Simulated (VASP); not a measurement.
VASP input:

### INCAR
```
SYSTEM = PtTe2
PREC = Accurate
ENCUT = 400
EDIFF = 1E-6
NELM = 100
ALGO = Normal
LREAL = .FALSE.
LASPH = .TRUE.
ISMEAR = 1
SIGMA = 0.1
GGA = PE
LMAXMIX = 6
LWAVE = .FALSE.
LCHARG = .FALSE.
ISIF = 2
ICHARG = 11
```

**KPOINTS**
```
Automatic mesh
0
Gamma
7 7 5
0 0 0
```

File POSCAR:
```
PtTe2
1
    2.0150000000    -3.4900820000     0.0000000000
    2.0150000000     3.4900820000     0.0000000000
    0.0000000000     0.0000000000     5.2200000000
Te Pt
2 1
Direct
  0.3333330000   0.6666670000   0.2540000000
  0.6666670000   0.3333330000   0.7460000000
  0.0000000000   0.0000000000   0.0000000000
```

POTCAR, in this order: Te Pt (PBE.64 set). Program: vasp_std.

The resulting files:

### standard output
```
 POSCAR found type information on POSCAR TePt
 POSCAR found :  2 types and       3 ions
 Reading from existing POTCAR
 Reading from existing POTCAR
 LDA part: xc-table for (Slater+PW92), standard interpolation
 WARNING: stress and forces are not correct
 POSCAR, INCAR and KPOINTS ok, starting setup
 WAVECAR not read
 WARNING: CHGCAR is incomplete

 -----------------------------------------------------------------------------
|                                                                             |
|     EEEEEEE  RRRRRR   RRRRRR   OOOOOOO  RRRRRR      ###     ###     ###     |
|     E        R     R  R     R  O     O  R     R     ###     ###     ###     |
|     E        R     R  R     R  O     O  R     R     ###     ###     ###     |
|     EEEEE    RRRRRR   RRRRRR   O     O  RRRRRR       #       #       #      |
|     E        R   R    R   R    O     O  R   R                               |
|     E        R    R   R    R   O     O  R    R      ###     ###     ###     |
|     EEEEEEE  R     R  R     R  OOOOOOO  R     R     ###     ###     ###     |
|                                                                             |
|     ICHARG>10                                                               |
|                                                                             |
|       ---->  I REFUSE TO CONTINUE WITH THIS SICK JOB ... BYE!!! <----       |
|                                                                             |
 -----------------------------------------------------------------------------
```

Problem. Read input and log: which fault does this run have?
(A) the lattice vectors form a left-handed set
(B) ICHARG = 11 asks for a fixed density, but there is no CHGCAR
(C) the Γ-only program was given a k-mesh
(D) simple mixing (IMIX = 1) with AMIX above 1 overshoots

Solution. B, ICHARG = 11 asks for a fixed density, but there is no CHGCAR. VASP stops with an error: ERROR: charge density could not be read from file CHGCAR for ICHARG>10 ----> I REFUSE TO CONTINUE WITH THIS SICK JOB ... BYE!!! <----

To mend it, run self-consistently first and keep its CHGCAR, or remove ICHARG. The plain static run on this cell (PBE GGA, plane waves, VASP's PBE PAW potentials (set 64)) converges, and its OSZICAR ends with
```
   1 F= -.13496876E+02 E0= -.13495901E+02  d E =-.292468E-02
```

The compound is PtTe2 in the 1T layered structure. The cell was not relaxed at this level.
